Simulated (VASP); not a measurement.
# ZrB2 with BLYP + D3(BJ): from relaxation to properties

What structure does ZrB2 take at this level, and what are its properties? The steps: relaxing cell and atoms (BLYP + D3(BJ)), second relaxation, single point with fields (BLYP + D3(BJ)), bands along the symmetry lines (BLYP + D3(BJ)), density of states (BLYP + D3(BJ)), zone-centre phonons (BLYP + D3(BJ)), bands along the symmetry lines (r2SCAN) and total and projected DOS (BLYP + D3(BJ)), changed input. The start cell is built, not measured: it takes the structure of COD entry 1510711, HfB2 (space group 191 there), with some of its atoms replaced by other elements, volume scaled by an estimate.

Main program and level: VASP 6.6.1; BLYP with D3(BJ); plane waves and PAW (Zr_sv, B), in the first sound run; inputs show where later runs differ.

## 1. The structure

Before any relaxation, the start is as follows. Symmetry: P6/mmm, No. 191, hexagonal system. The conventional cell has a = 3.196 Å, b = 3.196 Å, c = 3.542 Å, α = 90.00°, β = 90.00°, γ = 120.00°. Zr has 12 B at 2.56 Å nearest. Nearest to B lie 3 B at 1.85 Å and 6 Zr at 2.56 Å. It derives from HfB2. it takes the structure of COD entry 1510711, HfB2 (space group 191 there), with some of its atoms replaced by other elements, volume scaled by an estimate. Farther neighbours are not listed.

Structure file:

```cif
data_structure
_symmetry_space_group_name_H-M 'P6/mmm'
_symmetry_Int_Tables_number 191
_cell_length_a 3.1961
_cell_length_b 3.1961
_cell_length_c 3.5422
_cell_angle_alpha 90.000
_cell_angle_beta 90.000
_cell_angle_gamma 120.000
_cell_volume 31.34
loop_
_atom_site_label
_atom_site_type_symbol
_atom_site_symmetry_multiplicity
_atom_site_Wyckoff_symbol
_atom_site_fract_x
_atom_site_fract_y
_atom_site_fract_z
_atom_site_occupancy
Zr1 Zr 1 a 0.00000 0.00000 0.00000 1
B1 B 2 d 0.33333 0.66667 0.50000 1
```

## 2. Relaxing cell and atoms (BLYP + D3(BJ))

Properties are meant for the cell that this level of theory prefers, so cell and atoms are relaxed first (ISIF = 3) until forces and stress are small; EDIFFG sets the threshold. BLYP comes from molecular chemistry and underbinds dense solids. A dispersion term adds the long-range attraction that semilocal functionals lack. D3 with Becke-Johnson damping keeps a finite attraction at short range.

Input file INCAR:

```
SYSTEM = ZrB2
PREC = Accurate
ENCUT = 420
EDIFF = 1E-06
NELM = 100
ISMEAR = -1
SIGMA = 0.05
LREAL = .FALSE.
ALGO = Normal
GGA = B5
ALDAX = 1
AGGAX = 1
AGGAC = 1
ALDAC = 0
IVDW = 12
VDW_S6 = 1
VDW_S8 = 2.6996
VDW_A1 = 0.4298
VDW_A2 = 4.2359
LORBIT = 11
LWAVE = .FALSE.
LCHARG = .FALSE.
IBRION = 2
NSW = 60
ISIF = 3
EDIFFG = -0.01
```

Input file POSCAR:

```
ZrB2
1.0
    3.1961120000      0.0000000000      0.0000000000
   -1.5980560000      2.7679150000      0.0000000000
    0.0000000000      0.0000000000      3.5421880000
Zr B
1 2
Direct
    0.0000000000      0.0000000000      0.0000000000
    0.3333333300      0.6666666700      0.5000000000
    0.6666666700      0.3333333300      0.5000000000
```

Input file KPOINTS:

```
Automatic mesh
0
Gamma
8 8 6
0 0 0
```

PAW data sets: Zr_sv and B (PBE family, release 64).

Started as:

```console
mpirun -np 1 vasp_std
```

The log of the run:

```text
[banner, memory and clock lines left out]
running    1 mpi-ranks, on    1 nodes
 distrk:  each k-point on    1 cores,    1 groups
 distr:  one band on    1 cores,    1 groups

 POSCAR found type information on POSCAR ZrB
 POSCAR found :  2 types and       3 ions
|                                                                             |
|               ----> ADVICE to this user running VASP <----                  |
|                                                                             |
|     You enforced a specific xc type in the INCAR file but a different       |
|     [... a line on the potential file left out ...]
|     I HOPE YOU KNOW WHAT YOU ARE DOING!                                     |
|                                                                             |

 LDA part: xc-table for (Slater(with rela. corr.)+VWN5), standard interpolation
 POSCAR, INCAR and KPOINTS ok, starting setup
 FFT: planning ... GRIDC
 FFT: planning ... GRID_SOFT
 FFT: planning ... GRID
 WAVECAR not read
 entering main loop
       N       E                     dE             d eps       ncg     rms          rms(c)
DAV:   1     0.101134528711E+03    0.10113E+03   -0.87523E+03  1040   0.117E+03
DAV:   2    -0.204206948623E+02   -0.12156E+03   -0.11749E+03  1255   0.314E+02
DAV:   3    -0.250393658398E+02   -0.46187E+01   -0.45472E+01  1690   0.534E+01
DAV:   4    -0.251232185279E+02   -0.83853E-01   -0.83826E-01  1302   0.701E+00
DAV:   5    -0.251252340720E+02   -0.20155E-02   -0.20154E-02  1642   0.804E-01    0.200E+01
DAV:   6    -0.221134827469E+02    0.30118E+01   -0.94815E+00  1230   0.207E+01    0.770E+00
DAV:   7    -0.221032635825E+02    0.10219E-01   -0.90721E-01  1601   0.600E+00    0.301E+00
DAV:   8    -0.221092129427E+02   -0.59494E-02   -0.87290E-02  1252   0.281E+00    0.794E-01
DAV:   9    -0.221071454083E+02    0.20675E-02   -0.14367E-02  1375   0.959E-01    0.124E-01
DAV:  10    -0.221071338713E+02    0.11537E-04   -0.70845E-04  1312   0.221E-01    0.448E-02
DAV:  11    -0.221071558855E+02   -0.22014E-04   -0.40597E-05  1308   0.709E-02    0.163E-02
DAV:  12    -0.221071561469E+02   -0.26138E-06   -0.44515E-06  1280   0.218E-02
   1 F= -.24735351E+02 E0= -.24734159E+02  d E =-.247354E+02
 curvature:   0.00 expect dE= 0.000E+00 dE for cont linesearch  0.000E+00
 trial: gam= 0.00000 g(F)=  0.744E-45 g(S)=  0.235E+00 ort = 0.000E+00 (trialstep = 0.100E+01)
 search vector abs. value=  0.235E+00
 bond charge predicted
       N       E                     dE             d eps       ncg     rms          rms(c)
DAV:   1    -0.229492332195E+02   -0.84208E+00   -0.38591E+01  1084   0.694E+01    0.135E+01
DAV:   2    -0.218737047528E+02    0.10755E+01   -0.25320E+00  1083   0.190E+01    0.360E+00
DAV:   3    -0.217566203450E+02    0.11708E+00   -0.11571E+00  1570   0.875E+00    0.209E+00
DAV:   4    -0.217792638687E+02   -0.22644E-01   -0.53675E-02  1258   0.207E+00    0.592E-01
DAV:   5    -0.217900337751E+02   -0.10770E-01   -0.39224E-02  1576   0.145E+00    0.683E-01
DAV:   6    -0.217944775767E+02   -0.44438E-02   -0.49557E-03  1640   0.468E-01    0.211E-01
DAV:   7    -0.217945957393E+02   -0.11816E-03   -0.51085E-04  1265   0.235E-01    0.304E-02
DAV:   8    -0.217945996042E+02   -0.38649E-05   -0.16242E-05  1286   0.476E-02    0.131E-02
DAV:   9    -0.217945994890E+02    0.11516E-06   -0.44316E-07   665   0.788E-03
   2 F= -.24716717E+02 E0= -.24715682E+02  d E =0.186348E-01
[...]
3 F= -.24792818E+02 E0= -.24791716E+02  d E =-.574663E-01
[...]
4 F= -.24792823E+02 E0= -.24791723E+02  d E =-.574720E-01
[...]
5 F= -.24795121E+02 E0= -.24794047E+02  d E =-.229783E-02
 trial-energy change:   -0.002298  1 .order   -0.002304   -0.004411   -0.000197
 step:   0.9382(harm=  0.9382)  dis= 0.00000  next Energy=   -24.795132 (dE=-0.231E-02)
 bond charge predicted
       N       E                     dE             d eps       ncg     rms          rms(c)
DAV:   1    -0.220371548414E+02   -0.28755E-03   -0.72847E-04  1150   0.268E-01    0.258E-02
DAV:   2    -0.220371480729E+02    0.67685E-05   -0.17076E-05  1140   0.393E-02    0.117E-02
DAV:   3    -0.220371454816E+02    0.25914E-05   -0.64153E-06  1264   0.231E-02    0.279E-03
DAV:   4    -0.220371454596E+02    0.21981E-07   -0.31064E-07   565   0.500E-03
   6 F= -.24795126E+02 E0= -.24794053E+02  d E =-.230261E-02
 curvature:  -0.48 expect dE=-0.105E-04 dE for cont linesearch -0.301E-07
 trial: gam=-0.01230 g(F)=  0.466E-45 g(S)=  0.218E-04 ort = 0.178E-04 (trialstep = 0.905E+00)
 search vector abs. value=  0.221E-04
 reached required accuracy - stopping structural energy minimisation
```

It took 66 s on 1 MPI rank of AMD EPYC 7R43, shared host; peak memory 0.12 GiB.

Lines that name or quote the potential files are left out of all logs, and their timing lines are given in words.

From OUTCAR (step 2):

```text
ion  position               nearest neighbor table
   1  0.000  0.000  0.000-   2 2.56   3 2.56   2 2.56   3 2.56   3 2.56   3 2.56   2 2.56   2 2.56
                             3 2.56   3 2.56   2 2.56   2 2.56
   2  0.333  0.667  0.500-   3 1.85   3 1.85   3 1.85   1 2.56   1 2.56   1 2.56   1 2.56   1 2.56
                             1 2.56
   3  0.667  0.333  0.500-   2 1.85   2 1.85   2 1.85   1 2.56   1 2.56   1 2.56   1 2.56   1 2.56
                             1 2.56

  LATTYP: Found a hexagonal cell.
 ALAT       =     3.1961120000
 C/A-ratio  =     1.1082803106

 Subroutine GETGRP returns: Found 24 space group operations
 (whereof 24 operations were pure point group operations)

The static configuration has the point symmetry D_6h.

 Found     40 irreducible k-points:

   k-points           NKPTS =     40   k-points in BZ     NKDIM =     40   number of bands    NBANDS=     13

   dimension x,y,z NGX =    24 NGY =   24 NGZ =   24
   dimension x,y,z NGXF=    48 NGYF=   48 NGZF=   48

   ENCUT  =  420.0 eV  30.87 Ry    5.56 a.u.   5.34  5.34  5.92*2*pi/ulx,y,z

   NELECT =      18.0000    total number of electrons

 k-points in reciprocal lattice and weights: Automatic mesh
   0.00000000  0.00000000  0.00000000       0.003
   0.12500000  0.00000000  0.00000000       0.016
   0.25000000  0.00000000  0.00000000       0.016
   0.37500000  0.00000000  0.00000000       0.016
   0.50000000  0.00000000  0.00000000       0.008
   0.12500000  0.12500000  0.00000000       0.016
   0.25000000  0.12500000  0.00000000       0.031
   0.37500000  0.12500000  0.00000000       0.031
   0.25000000  0.25000000  0.00000000       0.016
[...]
0.25000000  0.25000000  0.50000000       0.016
   0.37500000  0.25000000  0.50000000       0.016

 Edisp (eV)   -2.75825

 average (electrostatic) potential at core
       1 -72.3317       2 -21.5153       3 -21.5153

 E-fermi :  11.4276

 k-point     1 :       0.0000    0.0000    0.0000
  band No.  band energies     occupation
    ...
      5      -1.4288      2.00000
      6       8.7177      2.00000
      7       8.7177      2.00000
      8       8.7681      2.00000
      9       8.8941      2.00000
     10      14.7779      0.00000
     11      14.7779      0.00000
     12      15.3464      0.00000
     13      15.3464      0.00000

 k-point     2 :       0.1250    0.0000    0.0000
  band No.  band energies     occupation
    ...
      5      -1.1157      2.00000
      6       7.8794      2.00000
      7       8.5603      2.00000
      8       8.7153      2.00000
      9       9.0719      2.00000
     10      14.1640      0.00000
     11      14.5853      0.00000
     12      14.7431      0.00000
     13      15.2049      0.00000

 k-point     3 :       0.2500    0.0000    0.0000
  band No.  band energies     occupation
    ...
      5      -0.2510      2.00000
      6       6.1826      2.00000
      7       7.9287      2.00000
      8       8.5911      2.00000
      9       9.3982      2.00000
     10      13.5094      0.00000
     11      14.1647      0.00000
     12      14.8283      0.00000
     13      15.0064      0.00000

 Edisp (eV)   -2.75798

  Total       0.02305     0.02305     0.01714     0.00000    -0.00000    -0.00000
  in kB       1.23433     1.23433     0.91756     0.00000    -0.00000    -0.00000
  external pressure =        1.13 kB  Pullay stress =        0.00 kB

  energy-cutoff  :      420.00
  volume of cell :       29.92
      direct lattice vectors                 reciprocal lattice vectors
     3.124173589  0.000000000 -0.000000000     0.320084647  0.184800905 -0.000000000
    -1.562086795  2.705614454 -0.000000000    -0.000000000  0.369601810 -0.000000000
     0.000000000  0.000000000  3.539705237     0.000000000  0.000000000  0.282509399

 POSITION                                       TOTAL-FORCE (eV/Angst)
 -----------------------------------------------------------------------------------
      0.00000      0.00000      0.00000         0.000000      0.000000      0.000000
     -0.00000      1.80374      1.76985         0.000000     -0.000000      0.000000
      1.56209      0.90187      1.76985        -0.000000      0.000000      0.000000
 -----------------------------------------------------------------------------------
    total drift:                                0.000000     -0.000000     -0.000000

  FREE ENERGIE OF THE ION-ELECTRON SYSTEM (eV)
  ---------------------------------------------------
  free  energy   TOTEN  =       -24.7951260438 eV

  energy  without entropy=      -24.7929789786  energy(sigma->0) =      -24.79405251

 reached required accuracy - stopping structural energy minimisation

 total charge
# of ion       s       p       d       tot
------------------------------------------
    1        2.172   6.035   1.826  10.033
    2        0.678   1.295   0.000   1.972
    3        0.678   1.295   0.000   1.972
--------------------------------------------------
tot          3.527   8.624   1.826  13.978

[... 3 further parts left out ...]
```

The k-mesh is coarse for a metal. The PAW data sets were made with PBE, which is usual practice but a small mismatch for other functionals. Dispersion corrections of this kind ignore metallic screening and tend to overbind metals. The run keeps the 24 symmetry operations of its start, so it cannot find a distortion of lower symmetry.

The steps of the relaxation:

| step | energy less that of the first step (eV) | largest force (eV/Å) | pressure (GPa) | volume (Å³) |
| --- | --- | --- | --- | --- |
| 1 | 0.0000 | 0.0000 | -10.67 | 31.34 |
| 2 | 0.0186 | 0.0000 | 15.81 | 28.28 |
| 3 | -0.0575 | 0.0000 | 0.40 | 29.87 |
| 4 | -0.0575 | 0.0000 | 0.65 | 29.84 |
| 5 | -0.0598 | 0.0000 | 0.13 | 29.92 |
| 6 | -0.0598 | 0.0000 | 0.11 | 29.92 |

| conventional cell, symmetrised | before | after | change |
| --- | --- | --- | --- |
| a (Å) | 3.196 | 3.124 | -2.3 % |
| b (Å) | 3.196 | 3.124 | -2.3 % |
| c (Å) | 3.542 | 3.540 | -0.1 % |
| volume (Å³/atom) | 10.45 | 9.97 | -4.5 % |

Final coordinates:

```xyz
3
Lattice="3.1242 0.0000 0.0000 -1.5621 2.7056 0.0000 0.0000 0.0000 3.5397" Properties=species:S:1:pos:R:3 pbc="T T T"
Zr    0.0000    0.0000    0.0000
B     0.0000    1.8037    1.7699
B     1.5621    0.9019    1.7699
```

Numbers from this step:

```
electrons                       : 18
bands                           : 13
irreducible k-points            : 40
symmetry operations             : 24
free energy (TOTEN)             : -24.80 eV
energy at zero smearing         : -24.79 eV
Fermi energy                    : 11.43 eV
pressure                        : 0.1129 GPa
metallic                        : yes
SCF cycles over all ionic steps : 47
```

It ends with forces that vanish by symmetry and a pressure of 0.11 GPa.

## 3. Second relaxation

The basis stayed that of the start cell while the cell moved. A rerun from the cell reached resets it; the error of the finite cutoff stays.

INCAR is that of step 2.

Input file POSCAR:

```
ZrB2
1.0
    3.1241735893      0.0000000000      0.0000000000
   -1.5620867947      2.7056144540      0.0000000000
    0.0000000000      0.0000000000      3.5397052372
Zr B
1 2
Direct
    0.0000000000      0.0000000000      0.0000000000
    0.3333333300      0.6666666700      0.5000000000
    0.6666666700      0.3333333300      0.5000000000
```

KPOINTS is that of step 2.

Started as:

```console
mpirun -np 1 vasp_std
```

The log of the run:

```text
[banner, memory and clock lines left out]
running    1 mpi-ranks, on    1 nodes
 distrk:  each k-point on    1 cores,    1 groups
 distr:  one band on    1 cores,    1 groups

 POSCAR found type information on POSCAR ZrB
 POSCAR found :  2 types and       3 ions
 [... a notice as in an earlier step ...]

 LDA part: xc-table for (Slater(with rela. corr.)+VWN5), standard interpolation
 POSCAR, INCAR and KPOINTS ok, starting setup
 FFT: planning ... GRIDC
 FFT: planning ... GRID_SOFT
 FFT: planning ... GRID
 WAVECAR not read
 entering main loop
       N       E                     dE             d eps       ncg     rms          rms(c)
DAV:   1     0.100489443351E+03    0.10049E+03   -0.88144E+03  1040   0.118E+03
DAV:   2    -0.207736108288E+02   -0.12126E+03   -0.11711E+03  1225   0.313E+02
DAV:   3    -0.251377478471E+02   -0.43641E+01   -0.43244E+01  1644   0.539E+01
DAV:   4    -0.252313025407E+02   -0.93555E-01   -0.93519E-01  1307   0.759E+00
DAV:   5    -0.252348763584E+02   -0.35738E-02   -0.35738E-02  1610   0.994E-01    0.217E+01
DAV:   6    -0.220447104287E+02    0.31902E+01   -0.96865E+00  1263   0.216E+01    0.856E+00
DAV:   7    -0.220330317248E+02    0.11679E-01   -0.10153E+00  1573   0.638E+00    0.331E+00
DAV:   8    -0.220403062584E+02   -0.72745E-02   -0.11470E-01  1221   0.323E+00    0.860E-01
DAV:   9    -0.220365145188E+02    0.37917E-02   -0.21642E-02  1332   0.120E+00    0.145E-01
DAV:  10    -0.220364644770E+02    0.50042E-04   -0.10015E-03  1348   0.263E-01    0.526E-02
DAV:  11    -0.220364846871E+02   -0.20210E-04   -0.41493E-05  1343   0.722E-02    0.198E-02
DAV:  12    -0.220364849604E+02   -0.27331E-06   -0.73939E-06  1318   0.289E-02
   1 F= -.24794466E+02 E0= -.24793392E+02  d E =-.247945E+02
 curvature:   0.00 expect dE= 0.000E+00 dE for cont linesearch  0.000E+00
 trial: gam= 0.00000 g(F)=  0.175E-45 g(S)=  0.887E-05 ort = 0.000E+00 (trialstep = 0.100E+01)
 search vector abs. value=  0.887E-05
 reached required accuracy - stopping structural energy minimisation
```

Elapsed: 19 s, on 1 MPI rank; peak memory 0.12 GiB.

Parts of OUTCAR (step 3):

```text
  LATTYP: Found a hexagonal cell.
 ALAT       =     3.1241735893
 C/A-ratio  =     1.1330053008

The static configuration has the point symmetry D_6h.

 Found     40 irreducible k-points:

   ENCUT  =  420.0 eV  30.87 Ry    5.56 a.u.   5.22  5.22  5.91*2*pi/ulx,y,z

   NELECT =      18.0000    total number of electrons

 E-fermi :  11.4277

 k-point     1 :       0.0000    0.0000    0.0000
  band No.  band energies     occupation
    ...
      5      -1.4286      2.00000
      6       8.7178      2.00000
      7       8.7178      2.00000
      8       8.7682      2.00000
      9       8.8941      2.00000
     10      14.7781      0.00000
     11      14.7781      0.00000
     12      15.3466      0.00000
     13      15.3466      0.00000

 k-point     2 :       0.1250   -0.0000    0.0000
  band No.  band energies     occupation
    ...
      5      -1.1155      2.00000
      6       7.8794      2.00000
      7       8.5604      2.00000
      8       8.7154      2.00000
      9       9.0721      2.00000
     10      14.1641      0.00000
     11      14.5855      0.00000
     12      14.7432      0.00000
     13      15.2051      0.00000

 Edisp (eV)   -2.75798

  Total       0.01491     0.01491     0.01033    -0.00000    -0.00000     0.00000
  in kB       0.79851     0.79851     0.55341    -0.00000    -0.00000     0.00000
  external pressure =        0.72 kB  Pullay stress =        0.00 kB

  energy-cutoff  :      420.00
  volume of cell :       29.92
      direct lattice vectors                 reciprocal lattice vectors
     3.124173589  0.000000000  0.000000000     0.320084647  0.184800905  0.000000000
    -1.562086795  2.705614454  0.000000000     0.000000000  0.369601810  0.000000000
     0.000000000  0.000000000  3.539705237     0.000000000  0.000000000  0.282509399

 POSITION                                       TOTAL-FORCE (eV/Angst)
 -----------------------------------------------------------------------------------
      0.00000      0.00000      0.00000         0.000000      0.000000     -0.000000
     -0.00000      1.80374      1.76985         0.000000      0.000000     -0.000000
      1.56209      0.90187      1.76985        -0.000000      0.000000      0.000000
 -----------------------------------------------------------------------------------
    total drift:                                0.000000     -0.000000     -0.000000

  FREE ENERGIE OF THE ION-ELECTRON SYSTEM (eV)
  ---------------------------------------------------
  free  energy   TOTEN  =       -24.7944655446 eV

  energy  without entropy=      -24.7923184784  energy(sigma->0) =      -24.79339201

 total charge
# of ion       s       p       d       tot
------------------------------------------
    1        2.172   6.035   1.826  10.033
    2        0.678   1.295   0.000   1.972
    3        0.678   1.295   0.000   1.972
--------------------------------------------------
tot          3.528   8.624   1.826  13.978

[... 4 parts as in an earlier step ...]

[... 7 further parts left out ...]
```

Little changed from the start: no atom moved by 0.005 Å and no cell edge by 0.1 %.

This step gave:

* free energy (TOTEN): -24.79 eV
* pressure: 0.07168 GPa
* SCF cycles over all ionic steps: 12

It ends with forces that vanish by symmetry and a pressure of 0.07 GPa. The volume moved by under 0.01 %: the run met its threshold at the first step.

[end of part 1 of 4]

[Lines on the potential files, build, host, timing and source positions are cut from VASP's logs without a mark.]

[Logs are printed without paths, hosts, clocks, repeated set-up lines and the standing remarks that a program may print on its own settings, such as how far it seeks lower states.]

[Hosts, paths, dates, database ids (printed as entryN), source tags and the programs' standing remarks are cut or masked in the printed files.]

[A measured line is paired with the nearest computed mode of its activity, which favours agreement.]

[In band tables of VASP the shares of atoms and orbitals are scaled to a sum of 1 inside the atoms' spheres.]
